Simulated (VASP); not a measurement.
OSZICAR of a VASP run on TaC (rock salt):

File OSZICAR:
```
       N       E                     dE             d eps       ncg     rms          rms(c)
DAV:   1     0.849878297382E+02    0.84988E+02   -0.90437E+03  9416   0.149E+03
DAV:   2    -0.231743258573E+02   -0.10816E+03   -0.10388E+03 10733   0.341E+02
DAV:   3    -0.267145892534E+02   -0.35403E+01   -0.34598E+01 12053   0.540E+01
DAV:   4    -0.267679401541E+02   -0.53351E-01   -0.53124E-01 11062   0.605E+00
DAV:   5    -0.267688582180E+02   -0.91806E-03   -0.89714E-03 12023   0.611E-01    0.257E+01
DAV:   6    -0.236163599920E+02    0.31525E+01   -0.14549E+01 10297   0.308E+01    0.101E+01
DAV:   7    -0.235492987092E+02    0.67061E-01   -0.31030E-01 10441   0.506E+00    0.601E+00
DAV:   8    -0.235197525332E+02    0.29546E-01   -0.68627E-02 10185   0.242E+00    0.353E-01
DAV:   9    -0.235186680233E+02    0.10845E-02   -0.89073E-03 10846   0.623E-01    0.183E-01
DAV:  10    -0.235184359043E+02    0.23212E-03   -0.13789E-03 10545   0.357E-01    0.268E-02
DAV:  11    -0.235184253096E+02    0.10595E-04   -0.48574E-05 10941   0.782E-02    0.166E-02
DAV:  12    -0.235184243235E+02    0.98607E-06   -0.48708E-06 11156   0.231E-02    0.638E-03
DAV:  13    -0.235184241838E+02    0.13975E-06   -0.22404E-07  9756   0.591E-03    0.697E-04
DAV:  14    -0.235184241827E+02    0.11332E-08   -0.12580E-08  5170   0.112E-03
   1 F= -.23518424E+02 E0= -.23518337E+02  d E =-.235184E+02
```

Which electronic solver shows in the log?

It is blocked Davidson (ALGO = Normal, or the opening steps of other solvers). The INCAR had ALGO = Normal.

Can the final energy be trusted as converged?

The run converged. It stopped with EDIFF = 1E-7, NELM = 100, NSW = 30 and EDIFFG = -0.01 after 1 ionic step (PBEsol GGA, plane waves, VASP's PBE PAW potentials (set 64)).

The compound is TaC in the rock salt structure. This cell was strained or had an atom moved on purpose. The electron count is odd and the run is not spin-polarised, which forces a metal.
